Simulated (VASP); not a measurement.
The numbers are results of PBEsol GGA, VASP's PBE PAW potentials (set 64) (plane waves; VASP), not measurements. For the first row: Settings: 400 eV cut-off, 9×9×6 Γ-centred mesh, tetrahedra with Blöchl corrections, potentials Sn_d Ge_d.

```
system                                                          energy (eV/atom)
--------------------------------------------------------------  ----------------
SnGe (relaxed from the litharge structure, space group P4/nmm)           -4.4379
Sn (beta)                                                                -4.2599
Ge (diamond)                                                             -4.9367
```

The SnGe crystal is hypothetical. The references are the elements' solids at the same level; no temperature or zero-point terms are added.

**Question.** What is the formation energy per atom of SnGe in this structure?

**Answer.** The references average (2×(-4.2599) + 2×(-4.9367))/4 = -4.5983 eV, so the formation energy is -4.4379 − (-4.5983) = 0.160 eV/atom.
